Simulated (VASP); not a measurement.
Input of a VASP 6.6.1 run:

INCAR

```
  PREC = Accurate
  ENCUT = 520
  EDIFF = 1E-7
  ISMEAR = -1
  SIGMA = 0.05
  LREAL = False
  LASPH = True
  NELM = 100
  ALGO = Normal
  ISIF = 2
  LWAVE = False
  LCHARG = True
  GGA = PE
  LELF = True
  LVHAR = True
  NBANDS = 28
```

KPOINTS

```
Automatic mesh
0
Gamma
  3 3 2
```

Contents of POSCAR:

```
K2Li2SeCl
1.0
    4.5451210000     -0.0081310000     -0.0985120000
   -0.0081310000      4.4934750000      0.0345350000
   -0.1579210000      0.0553610000      7.2513760000
Li K Se Cl
2 2 1 1
Direct
    0.7189538951      0.2837553740      0.0017365110
    0.2857181838      0.7286617272      0.9947060168
    0.2516441209      0.2433124920      0.6368475678
    0.7288214370      0.7398478231      0.3539739234
    0.2610507141      0.2385170221      0.2146877286
    0.7350958370      0.7401323330      0.8048613520
```

Potentials or basis: VASP PAW PBE potentials, release 64 (Li_sv, K_sv, Se, Cl).

Run with:

```bash
$ cat potpaw_PBE.64/Li_sv/POTCAR potpaw_PBE.64/K_sv/POTCAR potpaw_PBE.64/Se/POTCAR potpaw_PBE.64/Cl/POTCAR > POTCAR
$ mpirun -np 1 vasp_std > vasp.out
```

**Question.** Predict the largest force.

**Answer.** 1.233 eV/Å.

**Question.** What does it give for the band gap on the k mesh?

**Answer.** None (metal or under the smearing width).

Forces on the atoms (eV/Å):
```
Li   0.341 -0.275  0.227
Li  -0.373  0.178  0.288
K   -0.100 -0.038  0.242
K    0.286  0.061 -0.047
Se  -0.160  0.073 -1.220
Cl   0.007  0.001  0.510
```

Caveat: the k mesh is coarse (spacing up to 0.47 Å⁻¹), so the values aren't converged; an odd number of electrons without spin polarisation forces a metal; a magnetic or distorted state may lie lower.

Cost: the PBE single point behind this (6 atoms in its input) took 54 s (wall time) on one MPI rank of Intel Xeon Platinum 8259CL (Skylake/Cascade Lake). The host was shared with other jobs, which can slow a run.
